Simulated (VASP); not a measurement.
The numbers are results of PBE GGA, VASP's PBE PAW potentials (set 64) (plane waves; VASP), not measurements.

VASP input:

File POSCAR:
```
Al in layer 4 of a Ge(100) film
1
    8.1458700000     0.0000000000     0.0000000000
    0.0000000000     8.1458700000     0.0000000000
    0.0000000000     0.0000000000    31.3220000000
Ge Al H
43 1 16
Direct
  0.0001394023   0.0001101607   0.2693199153
  0.2486466753   0.0008391855   0.3148131361
  0.2481755525   0.2502625171   0.3610810727
  0.9992807539   0.2500974358   0.4077254465
  0.9999498482   0.9998195992   0.4538593348
  0.2527017045   0.0014121083   0.4997182709
  0.2476161201   0.2501557937   0.5462674989
  0.0002511921   0.0008895107   0.6392390812
  0.2499816939   0.9960984236   0.6852528784
  0.2503003958   0.2492875624   0.7292976961
  0.0001948932   0.4999527853   0.2693400766
  0.2486929574   0.4996078302   0.3147961536
  0.2491626662   0.7502416787   0.3606331446
  0.0006328913   0.7499831451   0.4074587131
  0.9999310542   0.5002037608   0.4538781261
  0.2528564554   0.4991023560   0.4997668574
  0.2491070362   0.7503525812   0.5462063267
  0.0001679428   0.7500467207   0.5934837356
  0.0002494986   0.4989121223   0.6392148548
  0.2497457562   0.5029376539   0.6853466230
  0.2531397516   0.7497611895   0.7317239780
  0.5001354452   0.0007456039   0.2704611015
  0.7517357798   0.0008935391   0.3147650640
  0.7513353566   0.2505274022   0.3608983538
  0.4999501503   0.2500201975   0.4067829780
  0.5001279595   0.9985073713   0.4526987900
  0.7472306873   0.0007742352   0.4998017931
  0.7523824126   0.2498865630   0.5462811415
  0.4999991364   0.2499219872   0.5914192966
  0.5001636269   0.0005888391   0.6387536220
  0.7504174281   0.9968594530   0.6852773967
  0.7498211727   0.2505068948   0.7293074524
  0.5001393216   0.4997062099   0.2704045058
  0.7517351019   0.5001785549   0.3147358159
  0.7520995746   0.7503938423   0.3606515304
  0.5005649249   0.7500328204   0.4061684322
  0.5001013190   0.5015406015   0.4526939457
  0.7471573793   0.4989091911   0.4998264228
  0.7506256828   0.7498223721   0.5463717821
  0.4996305160   0.7498292410   0.5925737782
  0.4998599160   0.4992275456   0.6388164251
  0.7503713466   0.5036806592   0.6852328250
  0.7468101047   0.7501967880   0.7316170602
  0.0000372035   0.2499338978   0.5930469565
  0.0002160532   0.1501548918   0.2388560833
  0.0000213091   0.8485284378   0.2394240346
  0.4002275068   0.2496374753   0.7598611223
  0.0999539074   0.2495272919   0.7597451236
  0.0002518554   0.6514125279   0.2393759175
  0.0000236753   0.3496350570   0.2389386001
  0.3991633151   0.7498790750   0.7635057707
  0.0978345487   0.7499898922   0.7604031555
  0.5000206139   0.1507754470   0.2399784667
  0.4999460840   0.8493125522   0.2404569490
  0.9000870679   0.2501821341   0.7597673588
  0.5998429933   0.2501555198   0.7598706664
  0.4997375789   0.6510248025   0.2403568267
  0.5002158914   0.3494166270   0.2400135309
  0.9021272013   0.7500220126   0.7603372345
  0.6006576103   0.7500433250   0.7633767699
```

File KPOINTS:
```
kpoints
0
G
3 3 1
0 0 0
```

### INCAR
```
SYSTEM = Al in layer 4 of a Ge(100) film
PREC = Normal; ENCUT = 450; LREAL = Auto
LASPH = T; SYMPREC = 1E-4
EDIFF = 1E-6; NELM = 100; NELMIN = 4
ALGO = Normal; LMAXMIX = 4
ISMEAR = 0; SIGMA = 0.05
GGA = PE
ISPIN = 2; MAGMOM = 60*0.0167; NUPDOWN = 1
LWAVE = F; LCHARG = F; LORBIT = 11
LVHAR = T
DIPOL = 0.5 0.5 0.5
LDIPOL = T; IDIPOL = 3
```

POTCAR, in this order: Ge Al H (PBE.64 set). Program: vasp_std. Read from the step before: WAVECAR.

What VASP printed:

File OSZICAR:
```
       N       E                     dE             d eps       ncg     rms          rms(c)
DAV:   1    -0.245287323704E+03   -0.24529E+03   -0.21006E-03  3491   0.191E-01    0.367E-02
DAV:   2    -0.245287634251E+03   -0.31055E-03   -0.97575E-03  4048   0.411E-01    0.567E-02
DAV:   3    -0.245286788485E+03    0.84577E-03   -0.29285E-03  3776   0.227E-01    0.430E-03
DAV:   4    -0.245286790328E+03   -0.18425E-05   -0.32307E-05  3051   0.958E-03    0.238E-03
DAV:   5    -0.245286790058E+03    0.27009E-06   -0.29064E-06  2528   0.349E-03
   1 F= -.24528679E+03 E0= -.24528465E+03  d E =-.427803E-02  mag=     1.0000
```

OUTCAR:
```
------------------------ aborting loop because EDIFF is reached ----------------------------------------
  FORCE on cell =-STRESS in cart. coord.  units (eV):
  Direction    XX          YY          ZZ          XY          YZ          ZX
  --------------------------------------------------------------------------------------
  Total        8.9711769      8.5013944     -1.2455011      0.0279464      0.0172874     -0.0627091
  in kB        6.9156908      6.5535454     -0.9601305      0.0215433      0.0133265     -0.0483411
  external PRESSURE =       4.1697019 kB  Pullay stress =       0.0000000 kB
  volume of cell :     2078.38
      direct lattice vectors                 reciprocal lattice vectors
     8.145870000  0.000000000  0.000000000     0.122761596  0.000000000  0.000000000
     0.000000000  8.145870000  0.000000000     0.000000000  0.122761596  0.000000000
     0.000000000  0.000000000 31.322000000     0.000000000  0.000000000  0.031926441
 POSITION                                       TOTAL-FORCE (eV/Angst)
 -----------------------------------------------------------------------------------
      0.00114      0.00090      8.43564        -0.010145      0.013210     -0.004268
      2.02544      0.00684      9.86058         0.003254      0.006423      0.000673
      2.02161      2.03861     11.30978        -0.000820      0.003221     -0.001086
      8.14001      2.03726     12.77078        -0.007251     -0.004594     -0.016813
      8.14546      8.14440     14.21578        -0.001166      0.000558     -0.004344
      2.05848      0.01150     15.65218        -0.000443      0.000103      0.007748
      2.01705      2.03774     17.11019        -0.008564     -0.001613      0.011296
      0.00205      0.00725     20.02225        -0.001415      0.004245      0.007391
      2.03632      8.11409     21.46349        -0.001961     -0.003856     -0.000781
      2.03891      2.03066     22.84306         0.001924     -0.004279     -0.001807
      0.00159      4.07255      8.43627         0.004351     -0.029716     -0.029296
      2.02582      4.06974      9.86005         0.005090      0.000532      0.001775
      2.02965      6.11137     11.29575         0.000417      0.000850     -0.001903
      0.00516      6.10927     12.76242        -0.004400      0.002038      0.009979
      8.14531      4.07459     14.21637         0.005553      0.009974     -0.001050
      2.05974      4.06562     15.65370        -0.009211      0.004771     -0.001589
      2.02919      6.11227     17.10827        -0.009618     -0.004987      0.010499
      0.00137      6.10978     18.58910         0.000714     -0.005517     -0.006713
      0.00203      4.06407     20.02149        -0.003424      0.008904      0.010513
      2.03440      4.09686     21.46643        -0.008015      0.001817     -0.003601
      2.06204      6.10746     22.91906         0.006461     -0.004013     -0.012036
      4.07404      0.00607      8.47138         0.002173     -0.005644     -0.011939
      6.12354      0.00728      9.85907        -0.000032      0.000749     -0.002811
      6.12028      2.04076     11.30406        -0.000730      0.003083     -0.004216
      4.07253      2.03663     12.74126         0.002898      0.001031      0.003269
      4.07398      8.13371     14.17943        -0.004174      0.002279      0.002365
      6.08684      0.00631     15.65479        -0.007555      0.010178      0.008227
      6.12881      2.03554     17.11062         0.013740     -0.006132      0.005151
      4.07293      2.03583     18.52444        -0.000964     -0.000252     -0.013659
      4.07427      0.00480     20.00704         0.001982     -0.000962     -0.002493
      6.11280      8.12029     21.46426         0.003181      0.007408      0.003104
      6.10795      2.04060     22.84337        -0.014665     -0.006392      0.009430
      4.07407      4.07054      8.46961         0.000935     -0.008765     -0.006067
      6.12354      4.07439      9.85816        -0.007730      0.004127      0.001656
      6.12651      6.11261     11.29633         0.000329      0.002365     -0.002644
      4.07754      6.10967     12.72201        -0.002954      0.002989      0.008682
      4.07376      4.08548     14.17928        -0.002242     -0.010143      0.004341
      6.08625      4.06405     15.65556         0.010111     -0.001765      0.001319
      6.11450      6.10796     17.11346         0.011336     -0.001788      0.007933
      4.06993      6.10801     18.56060         0.002464      0.004267     -0.005548
      4.07179      4.06664     20.00901         0.004339      0.004702      0.002190
      6.11243      4.10292     21.46286         0.002079      0.006764     -0.009476
      6.08342      6.11101     22.91571         0.000853      0.002955      0.011739
      0.00030      2.03593     18.57542         0.000253     -0.002405      0.002522
      0.00176      1.22314      7.48145         0.001618      0.003033      0.001533
      0.00017      6.91200      7.49924         0.001180     -0.005619     -0.003887
      3.26020      2.03351     23.80037         0.002018     -0.002573      0.008433
      0.81421      2.03262     23.79674        -0.001900     -0.003176      0.002546
      0.00205      5.30632      7.49773         0.002228     -0.002784     -0.002452
      0.00019      2.84808      7.48403         0.001086      0.003828      0.008424
      3.25153      6.10842     23.91453        -0.002397     -0.000801      0.001415
      0.79695      6.10932     23.81735        -0.004666     -0.000197      0.008182
      4.07310      1.22820      7.51661         0.002195     -0.003406     -0.003609
      4.07250      6.91839      7.53159         0.001626     -0.002135     -0.005961
      7.33199      2.03795     23.79743         0.008172      0.002367      0.004379
      4.88624      2.03773     23.80067         0.003121      0.002363      0.004037
      4.07080      5.30316      7.52846         0.000899     -0.000908     -0.006476
      4.07469      2.84630      7.51770         0.003147      0.003054     -0.004613
      7.34861      6.10958     23.81528        -0.005223      0.000112      0.002938
      4.89288      6.10976     23.91049         0.009937      0.000122     -0.002551
 -----------------------------------------------------------------------------------
    total drift:                               -0.058989      0.022448     -0.581381
  FREE ENERGIE OF THE ION-ELECTRON SYSTEM (eV)
  ---------------------------------------------------
  free  energy   TOTEN  =      -245.2867900579 eV

  energy  without entropy=     -245.2825120324  energy(sigma->0) =     -245.28465105

 total charge

# of ion       s       p       d       tot
------------------------------------------
    1        1.102   1.367   0.081   2.551
    2        1.121   1.237   0.053   2.411
    3        1.129   1.209   0.054   2.392
    4        1.132   1.207   0.054   2.393
    5        1.135   1.196   0.053   2.384
    6        1.136   1.194   0.053   2.383
    7        1.139   1.230   0.048   2.417
    8        1.134   1.235   0.048   2.418
    9        1.122   1.227   0.053   2.402
   10        1.103   1.361   0.080   2.545
   11        1.102   1.367   0.081   2.550
   12        1.121   1.237   0.053   2.411
   13        1.129   1.210   0.054   2.393
   14        1.132   1.204   0.054   2.390
   15        1.135   1.196   0.053   2.384
   16        1.136   1.194   0.053   2.382
   17        1.136   1.191   0.052   2.379
   18        1.135   1.190   0.054   2.379
   19        1.134   1.235   0.048   2.418
   20        1.122   1.226   0.053   2.401
   21        1.104   1.359   0.081   2.544
   22        1.102   1.368   0.081   2.551
   23        1.121   1.237   0.053   2.412
   24        1.129   1.210   0.054   2.393
...
```
(Selected blocks of OUTCAR.)

This is a single-point run with the ions held fixed. Its electronic loop converged, but the geometry isn't fully relaxed: forces of up to 0.042 eV/Å remain.

The cell is a thin slab with vacuum, built from Ge (diamond).
